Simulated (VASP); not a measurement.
# From one sheet to two: 1T-ZrS2 monolayer, part 4 of 9

Aim: relax 1T-ZrS2 monolayer, place its levels against the vacuum, then find how two sheets stack and bind.

VASP 6.6.1, plane waves and PAW; the level of theory is named at each step.

So far. Step 3 (A second relaxation): The start already met the threshold, so nothing moved. Step 4 (Potential and states of the slab): The vacuum level lies 6.78 eV above the highest filled level at the upper face; both faces agree, as the slab has next to no dipole.

### 5. The slab in a field, field -0.1

Level of this step: r2SCAN with rVV10; plane waves and PAW (Zr_sv, S) (VASP).

A field across the slab, with the atoms held, gives the electronic response: the dipole changes linearly with the field, and the energy has a linear term from the slab's own dipole and a quadratic one from its polarisability.

INCAR reads:

```
SYSTEM = ZrS2
PREC = Normal
ENCUT = 350
EDIFF = 1E-06
NELM = 120
ISMEAR = 0
SIGMA = 0.03
LREAL = .FALSE.
ALGO = Normal
METAGGA = R2SCAN
LUSE_VDW = .TRUE.
IVDW_NL = 2
BPARAM = 11.95
CPARAM = 0.0093
LASPH = .TRUE.
NBANDS = 18
LORBIT = 11
LWAVE = .FALSE.
LCHARG = .FALSE.
KPAR = 4
IDIPOL = 3
LDIPOL = .TRUE.
DIPOL = 0.5 0.5 0.5
EFIELD = -0.1
```

POSCAR reads:

```
ZrS2
1.0
    3.6739216402      0.0000000000      0.0000000000
   -1.8369608201      3.1817094719      0.0000000000
    0.0000000000      0.0000000000     22.0000000000
Zr S
1 2
Direct
    0.0000000000      0.0000000000      0.5000000000
    0.3333333333      0.6666666667      0.4343828352
    0.6666666667      0.3333333333      0.5656171648
```

KPOINTS reads:

```
Automatic mesh
0
Gamma
9 9 1
0 0 0
```

Potentials, in the order of the species: Zr_sv and S (PBE family, release 64).

Launch:

```bash
$ mpirun -np 4 vasp_std
```

Output:

```text
[... set-up lines as in an earlier step ...]
 entering main loop
       N       E                     dE             d eps       ncg     rms          rms(c)
Total rVV10 correction in eV:      0.6513267    24.9436340
Total rVV10 correction in eV:      0.6513267    24.9436340
Total rVV10 correction in eV:      0.6513267    24.9436340
Total rVV10 correction in eV:      0.6513267    24.9436340
DAV:   1     0.870996041745E+02    0.87100E+02   -0.95826E+03   584   0.757E+02
DAV:   2    -0.382405591257E+02   -0.12534E+03   -0.12292E+03   590   0.193E+02
DAV:   3    -0.532007720311E+02   -0.14960E+02   -0.14907E+02   784   0.540E+01
DAV:   4    -0.536251931990E+02   -0.42442E+00   -0.42273E+00   632   0.968E+00
DAV:   5    -0.536515909363E+02   -0.26398E-01   -0.26367E-01   696   0.186E+00    0.176E+01
Total rVV10 correction in eV:      0.6598118    24.9454055
Total rVV10 correction in eV:      0.6598118    24.9454055
Total rVV10 correction in eV:      0.6598118    24.9454055
Total rVV10 correction in eV:      0.6598118    24.9454055
DAV:   6    -0.434186142774E+02    0.10233E+02   -0.72494E+00   612   0.190E+01    0.811E+00
Total rVV10 correction in eV:      0.6639731    24.9451164
Total rVV10 correction in eV:      0.6639731    24.9451164
Total rVV10 correction in eV:      0.6639731    24.9451164
Total rVV10 correction in eV:      0.6639731    24.9451164
DAV:   7    -0.433979296007E+02    0.20685E-01   -0.81306E-01   608   0.576E+00    0.399E+00
Total rVV10 correction in eV:      0.6661674    24.9449547
Total rVV10 correction in eV:      0.6661674    24.9449547
Total rVV10 correction in eV:      0.6661674    24.9449547
Total rVV10 correction in eV:      0.6661674    24.9449547
DAV:   8    -0.434336216277E+02   -0.35692E-01   -0.15454E-01   634   0.224E+00    0.522E-01
Total rVV10 correction in eV:      0.6680124    24.9448674
Total rVV10 correction in eV:      0.6680124    24.9448674
Total rVV10 correction in eV:      0.6680124    24.9448674
Total rVV10 correction in eV:      0.6680124    24.9448674
DAV:   9    -0.434339356766E+02   -0.31405E-03   -0.18908E-02   542   0.812E-01    0.550E-01
Total rVV10 correction in eV:      0.6687695    24.9448932
Total rVV10 correction in eV:      0.6687695    24.9448932
Total rVV10 correction in eV:      0.6687695    24.9448932
Total rVV10 correction in eV:      0.6687695    24.9448932
DAV:  10    -0.434349446897E+02   -0.10090E-02   -0.12364E-03   674   0.229E-01    0.322E-01
Total rVV10 correction in eV:      0.6696709    24.9448553
Total rVV10 correction in eV:      0.6696709    24.9448553
Total rVV10 correction in eV:      0.6696709    24.9448553
Total rVV10 correction in eV:      0.6696709    24.9448553
DAV:  11    -0.434355459155E+02   -0.60123E-03   -0.60516E-04   532   0.183E-01    0.137E-01
Total rVV10 correction in eV:      0.6704363    24.9448018
Total rVV10 correction in eV:      0.6704363    24.9448018
Total rVV10 correction in eV:      0.6704363    24.9448018
Total rVV10 correction in eV:      0.6704363    24.9448018
DAV:  12    -0.434359544098E+02   -0.40849E-03   -0.20892E-04   596   0.997E-02    0.272E-02
Total rVV10 correction in eV:      0.6707113    24.9447099
Total rVV10 correction in eV:      0.6707113    24.9447099
Total rVV10 correction in eV:      0.6707113    24.9447099
Total rVV10 correction in eV:      0.6707113    24.9447099
DAV:  13    -0.434361616183E+02   -0.20721E-03   -0.31458E-05   590   0.317E-02    0.190E-02
Total rVV10 correction in eV:      0.6715818    24.9444173
Total rVV10 correction in eV:      0.6715818    24.9444173
Total rVV10 correction in eV:      0.6715818    24.9444173
Total rVV10 correction in eV:      0.6715818    24.9444173
DAV:  14    -0.434366996578E+02   -0.53804E-03   -0.23360E-04   554   0.783E-02    0.136E-02
Total rVV10 correction in eV:      0.6718908    24.9442215
Total rVV10 correction in eV:      0.6718908    24.9442215
Total rVV10 correction in eV:      0.6718908    24.9442215
Total rVV10 correction in eV:      0.6718908    24.9442215
DAV:  15    -0.434369357316E+02   -0.23607E-03   -0.28226E-05   582   0.303E-02    0.709E-03
Total rVV10 correction in eV:      0.6722283    24.9439255
Total rVV10 correction in eV:      0.6722283    24.9439255
Total rVV10 correction in eV:      0.6722283    24.9439255
Total rVV10 correction in eV:      0.6722283    24.9439255
DAV:  16    -0.434372706900E+02   -0.33496E-03   -0.64499E-05   580   0.521E-02    0.472E-03
Total rVV10 correction in eV:      0.6722554    24.9438076
Total rVV10 correction in eV:      0.6722554    24.9438076
Total rVV10 correction in eV:      0.6722554    24.9438076
Total rVV10 correction in eV:      0.6722554    24.9438076
DAV:  17    -0.434373951816E+02   -0.12449E-03   -0.12131E-05   582   0.215E-02    0.439E-03
Total rVV10 correction in eV:      0.6722284    24.9436709
Total rVV10 correction in eV:      0.6722284    24.9436709
Total rVV10 correction in eV:      0.6722284    24.9436709
Total rVV10 correction in eV:      0.6722284    24.9436709
DAV:  18    -0.434375036953E+02   -0.10851E-03   -0.10318E-05   566   0.175E-02    0.114E-03
Total rVV10 correction in eV:      0.6722231    24.9436572
Total rVV10 correction in eV:      0.6722231    24.9436572
Total rVV10 correction in eV:      0.6722231    24.9436572
Total rVV10 correction in eV:      0.6722231    24.9436572
DAV:  19    -0.434375152766E+02   -0.11581E-04   -0.71091E-07   444   0.749E-03    0.124E-03
Total rVV10 correction in eV:      0.6722171    24.9436454
Total rVV10 correction in eV:      0.6722171    24.9436454
Total rVV10 correction in eV:      0.6722171    24.9436454
Total rVV10 correction in eV:      0.6722171    24.9436454
DAV:  20    -0.434375224247E+02   -0.71481E-05   -0.59922E-07   440   0.625E-03    0.342E-04
Total rVV10 correction in eV:      0.6722136    24.9436476
Total rVV10 correction in eV:      0.6722136    24.9436476
Total rVV10 correction in eV:      0.6722136    24.9436476
Total rVV10 correction in eV:      0.6722136    24.9436476
DAV:  21    -0.434375225564E+02   -0.13171E-06   -0.26358E-07   414   0.481E-03
Total rVV10 correction in eV:      0.6722121    24.9436510
Total rVV10 correction in eV:      0.6722121    24.9436510
Total rVV10 correction in eV:      0.6722121    24.9436510
Total rVV10 correction in eV:      0.6722121    24.9436510
Total rVV10 correction in eV:      0.6722128    24.9436494
Total rVV10 correction in eV:      0.6722128    24.9436494
Total rVV10 correction in eV:      0.6722128    24.9436494
Total rVV10 correction in eV:      0.6722128    24.9436494
   1 F= -.43437523E+02 E0= -.43437523E+02  d E =-.942189E-50
```

The job ended after 2.9 min (4 MPI ranks of Intel Xeon Platinum 8259CL at 2.50GHz (Skylake/Cascade Lake), shared host; peak memory 1.3 GiB).

From OUTCAR (step 5):

```text
   NELECT =      24.0000    total number of electrons

 dipolmoment           0.000000      0.000000     -0.030004 electrons x Angstroem

 E-fermi :  -3.5411

 k-point     1 :       0.0000    0.0000    0.0000
  band No.  band energies     occupation
    ...
      8      -6.5783      2.00000
      9      -6.5782      2.00000
     10      -4.6636      2.00000
     11      -3.8520      2.00000
     12      -3.8520      2.00000
     13      -1.8285      0.00000
     14      -1.8285      0.00000
     15      -0.8023      0.00000
     16       1.7964      0.00000
     17       1.7965      0.00000
    ...

  Total        0.0255155      0.0255155     -0.0893224      0.0000000      0.0000000      0.0000000
  in kB        0.1589652      0.1589652     -0.5564907      0.0000000      0.0000000      0.0000000
  external PRESSURE =      -0.0795201 kB  Pullay stress =       0.0000000 kB

 POSITION                                       TOTAL-FORCE (eV/Angst)
 -----------------------------------------------------------------------------------
      0.00000      0.00000     11.00000         0.000000      0.000000      0.044375
     -0.00000      2.12114      9.55642         0.000000     -0.000000     -0.023036
      1.83696      1.06057     12.44358        -0.000000      0.000000     -0.021339
 -----------------------------------------------------------------------------------
    total drift:                               -0.000000      0.000000     -0.000206

  FREE ENERGIE OF THE ION-ELECTRON SYSTEM (eV)
  ---------------------------------------------------
  free  energy   TOTEN  =       -43.4375225564 eV

  energy  without entropy=      -43.4375225564  energy(sigma->0) =      -43.43752256

 vacuum level on the upper side and lower side of the slab         3.802         2.166

[... 8 parts as in an earlier step ...]

[... 9 further parts left out ...]
```

This step gave:

```
Fermi energy  : -3.541 eV
dipole moment : 0, 0, -0.03000 e·Å
```

VASP counts the dipole in electrons times Å, so a positive number points the physical dipole along −c. A positive EFIELD is likewise a physical field along −c.

Energy at zero smearing: -43.43752 eV.

### 6. The slab in a field, field 0.1

INCAR: that of step 5 with these lines changed.

```diff
@@ -23,2 +23,2 @@
 DIPOL = 0.5 0.5 0.5
-EFIELD = -0.1
+EFIELD = 0.1
```

POSCAR is that of step 5.

KPOINTS is that of step 5.

Launch:

```bash
$ mpirun -np 4 vasp_std
```

Output:

```text
[... set-up lines as in an earlier step ...]
 entering main loop
       N       E                     dE             d eps       ncg     rms          rms(c)
Total rVV10 correction in eV:      0.6513267    24.9436340
Total rVV10 correction in eV:      0.6513267    24.9436340
Total rVV10 correction in eV:      0.6513267    24.9436340
Total rVV10 correction in eV:      0.6513267    24.9436340
DAV:   1     0.873075855780E+02    0.87308E+02   -0.95812E+03   584   0.757E+02
DAV:   2    -0.383828792994E+02   -0.12569E+03   -0.12304E+03   598   0.193E+02
DAV:   3    -0.531843692118E+02   -0.14801E+02   -0.14746E+02   782   0.538E+01
DAV:   4    -0.536274149519E+02   -0.44305E+00   -0.44135E+00   628   0.975E+00
DAV:   5    -0.536518298820E+02   -0.24415E-01   -0.24398E-01   710   0.178E+00    0.176E+01
Total rVV10 correction in eV:      0.6598015    24.9454144
Total rVV10 correction in eV:      0.6598015    24.9454144
Total rVV10 correction in eV:      0.6598015    24.9454144
Total rVV10 correction in eV:      0.6598015    24.9454144
[...]
Total rVV10 correction in eV:      0.6722232    24.9436572
DAV:  19    -0.434375153794E+02   -0.10316E-04   -0.72649E-07   446   0.766E-03    0.114E-03
Total rVV10 correction in eV:      0.6722167    24.9436451
Total rVV10 correction in eV:      0.6722167    24.9436451
Total rVV10 correction in eV:      0.6722167    24.9436451
Total rVV10 correction in eV:      0.6722167    24.9436451
DAV:  20    -0.434375225798E+02   -0.72004E-05   -0.62805E-07   456   0.622E-03    0.280E-04
Total rVV10 correction in eV:      0.6722136    24.9436478
Total rVV10 correction in eV:      0.6722136    24.9436478
Total rVV10 correction in eV:      0.6722136    24.9436478
Total rVV10 correction in eV:      0.6722136    24.9436478
DAV:  21    -0.434375222184E+02    0.36140E-06   -0.22330E-07   424   0.453E-03
Total rVV10 correction in eV:      0.6722121    24.9436510
Total rVV10 correction in eV:      0.6722121    24.9436510
Total rVV10 correction in eV:      0.6722121    24.9436510
Total rVV10 correction in eV:      0.6722121    24.9436510
Total rVV10 correction in eV:      0.6722127    24.9436491
Total rVV10 correction in eV:      0.6722127    24.9436491
Total rVV10 correction in eV:      0.6722127    24.9436491
Total rVV10 correction in eV:      0.6722127    24.9436491
   1 F= -.43437522E+02 E0= -.43437522E+02  d E =-.947588E-50
```

Run time: 2.8 min. Hardware: 4 MPI ranks; peak memory 1.3 GiB; 11 min of CPU time.

OUTCAR, selected parts (step 6):

```text
  Total        0.0255134      0.0255134     -0.0893616     -0.0000000      0.0000000      0.0000000
  in kB        0.1589520      0.1589520     -0.5567351     -0.0000000      0.0000000      0.0000000
  external PRESSURE =      -0.0796104 kB  Pullay stress =       0.0000000 kB

 POSITION                                       TOTAL-FORCE (eV/Angst)
 -----------------------------------------------------------------------------------
      0.00000      0.00000     11.00000         0.000000     -0.000000     -0.044374
     -0.00000      2.12114      9.55642        -0.000000      0.000000      0.021350
      1.83696      1.06057     12.44358        -0.000000      0.000000      0.023023
 -----------------------------------------------------------------------------------
    total drift:                                0.000000     -0.000000      0.000210

  FREE ENERGIE OF THE ION-ELECTRON SYSTEM (eV)
  ---------------------------------------------------
  free  energy   TOTEN  =       -43.4375222184 eV

  energy  without entropy=      -43.4375222184  energy(sigma->0) =      -43.43752222

[... 2 parts as in an earlier step ...]

[... 1 further part left out ...]
[key lines of the parts left out:]
E-fermi :  -3.5411
```

Numbers from this step:

| Property | Result |
| --- | --- |
| dipole moment | 0, 0, 0.03000 e·Å |

Energy at zero smearing: -43.43752 eV.

(Part 4 of 9 ends here.)

[Lines on the potential files, build, host, timing and source positions are cut from VASP's logs without a mark.]

[Logs are printed without paths, hosts, clocks, repeated set-up lines and the standing remarks that a program may print on its own settings, such as how far it seeks lower states.]

[Hosts, paths, dates, database ids (printed as entryN), source tags and the programs' standing remarks are cut or masked in the printed files.]

[Runs that stopped without an error message from VASP are left out.]

[In band tables of VASP the shares of atoms and orbitals are scaled to a sum of 1 inside the atoms' spheres.]
